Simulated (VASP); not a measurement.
The input files of a VASP run:

**INCAR**
```
SYSTEM = EuN
PREC = Accurate
ENCUT = 520
EDIFF = 1E-6
NELM = 100
ALGO = Normal
LREAL = .FALSE.
LASPH = .TRUE.
ISMEAR = 0
SIGMA = 0.05
GGA = PE
LMAXMIX = 6
LWAVE = .FALSE.
LCHARG = .FALSE.
ISIF = 2
```

**POSCAR**
```
EuN
1
    3.4943680000     0.0000000000     0.0000000000
    0.0000000000     3.4943680000     0.0000000000
    0.0000000000     0.0000000000     6.1529070000
Eu N
2 2
Direct
  0.0000000000   0.5000000000   0.0000000000
  0.5000000000   0.0000000000   0.5000000000
  0.0000000000   0.0000000000   0.2500000000
  0.0000000000   0.0000000000   0.7500000000
```

KPOINTS:
```
Automatic mesh
0
Monkhorst-Pack
5 4 1
0 0 0
```

POTCAR, in this order: Eu_2 N (PBE.64 set). Program: vasp_std.

The resulting files:

standard output:
```
 POSCAR found type information on POSCAR EuN
 POSCAR found :  2 types and       4 ions
 Reading from existing POTCAR
 Reading from existing POTCAR
 LDA part: xc-table for (Slater+PW92), standard interpolation

 -----------------------------------------------------------------------------
|                                                                             |
|           W    W    AA    RRRRR   N    N  II  N    N   GGGG   !!!           |
|           W    W   A  A   R    R  NN   N  II  NN   N  G    G  !!!           |
|           W    W  A    A  R    R  N N  N  II  N N  N  G       !!!           |
|           W WW W  AAAAAA  RRRRR   N  N N  II  N  N N  G  GGG   !            |
|           WW  WW  A    A  R   R   N   NN  II  N   NN  G    G                |
|           W    W  A    A  R    R  N    N  II  N    N   GGGG   !!!           |
|                                                                             |
|     Your reciprocal lattice and k-lattice belong to different lattice       |
|     classes:                                                                |
|                                                                             |
|        The reciprocal lattice is simple tetragonal,                         |
|        whereas your k-lattice is simple orthorhombic.                       |
|                                                                             |
|     Results are often still useful ...                                      |
|                                                                             |
 -----------------------------------------------------------------------------

 POSCAR, INCAR and KPOINTS ok, starting setup
 WAVECAR not read
 entering main loop
       N       E                     dE             d eps       ncg     rms          rms(c)
DAV:   1     0.257715742853E+03    0.25772E+03   -0.10869E+04   204   0.143E+03
DAV:   2     0.141641365669E+02   -0.24355E+03   -0.24031E+03   310   0.529E+02
DAV:   3    -0.226951904185E+02   -0.36859E+02   -0.36056E+02   355   0.137E+02
DAV:   4    -0.242137512560E+02   -0.15186E+01   -0.14702E+01   288   0.295E+01
DAV:   5    -0.242666508837E+02   -0.52900E-01   -0.52631E-01   344   0.608E+00    0.299E+01
DAV:   6    -0.205103261930E+02    0.37563E+01   -0.23735E+01   336   0.305E+01    0.249E+01
DAV:   7    -0.204135929477E+02    0.96733E-01   -0.91158E-01   304   0.739E+00    0.131E+01
DAV:   8    -0.203742392799E+02    0.39354E-01   -0.18824E-01   312   0.370E+00    0.404E-01
DAV:   9    -0.203760069800E+02   -0.17677E-02   -0.10672E-02   296   0.972E-01    0.246E-01
DAV:  10    -0.203776106438E+02   -0.16037E-02   -0.21179E-03   272   0.342E-01    0.800E-02
DAV:  11    -0.203776005935E+02    0.10050E-04   -0.13693E-04   328   0.817E-02    0.340E-02
DAV:  12    -0.203776015891E+02   -0.99567E-06   -0.13169E-05   296   0.308E-02    0.182E-02
DAV:  13    -0.203776033504E+02   -0.17613E-05   -0.71407E-06   272   0.201E-02    0.218E-03
DAV:  14    -0.203776032016E+02    0.14883E-06   -0.40232E-07   168   0.765E-03
   1 F= -.20377603E+02 E0= -.20375918E+02  d E =-.337117E-02
```

OUTCAR:
```
------------------------ aborting loop because EDIFF is reached ----------------------------------------
  FORCE on cell =-STRESS in cart. coord.  units (eV):
  Direction    XX          YY          ZZ          XY          YZ          ZX
  --------------------------------------------------------------------------------------
  Total        4.5971907      4.5971907      3.0110164     -0.0000000      0.0000000      0.0000000
  in kB       98.0359746     98.0359746     64.2105037     -0.0000000      0.0000000      0.0000000
  external PRESSURE =      86.7608176 kB  Pullay stress =       0.0000000 kB
  volume of cell :       75.13
      direct lattice vectors                 reciprocal lattice vectors
     3.494368000  0.000000000  0.000000000     0.286174782  0.000000000  0.000000000
     0.000000000  3.494368000  0.000000000     0.000000000  0.286174782  0.000000000
     0.000000000  0.000000000  6.152907000     0.000000000  0.000000000  0.162524803
 POSITION                                       TOTAL-FORCE (eV/Angst)
 -----------------------------------------------------------------------------------
      0.00000      1.74718      0.00000         0.000000      0.000000      0.000000
      1.74718      0.00000      3.07645         0.000000      0.000000      0.000000
      0.00000      0.00000      1.53823        -0.000000     -0.000000     -0.000000
      0.00000      0.00000      4.61468         0.000000     -0.000000      0.000000
 -----------------------------------------------------------------------------------
    total drift:                                0.000000      0.000000      0.000000
  FREE ENERGIE OF THE ION-ELECTRON SYSTEM (eV)
  ---------------------------------------------------
  free  energy   TOTEN  =       -20.3776032016 eV

  energy  without entropy=      -20.3742320321  energy(sigma->0) =      -20.37591762
```
(Selected blocks of OUTCAR.)

### Question
Read the log: what went wrong, and how is it fixed?

### Answer
The cause: the mesh has unequal divisions along equivalent axes and breaks the lattice's symmetry. It also has only one division along c, where the mended mesh has three, so the differences below come from both faults. The run ends without an error. Against the sound run, the energy per atom (σ→0) falls by 0.015 eV/atom; the pressure increases by 0.70 GPa. To mend it, correct KPOINTS.
File KPOINTS:
```
Automatic mesh
0
Gamma
5 5 3
0 0 0
```
The mended run (PBE GGA, plane waves, VASP's PBE PAW potentials (set 64)) converges, and its OSZICAR ends with
```
   1 F= -.20318425E+02 E0= -.20314064E+02  d E =-.872142E-02
```

The structure was generated: EuN was put into the PtS type (P4_2/mmc), which need not be its known phase. The cell was not relaxed at this level. The 4f electrons are frozen in the core of the lanthanide potential, so 4f levels, which can set the real gap, and their magnetism are missing. Eu_2 also holds europium divalent, whereas in EuN it is trivalent: the N 2p shell is left one electron short per formula unit, so the energies and pressures show the effect of the mesh, not the properties of real EuN. The runs were not spin-polarized.
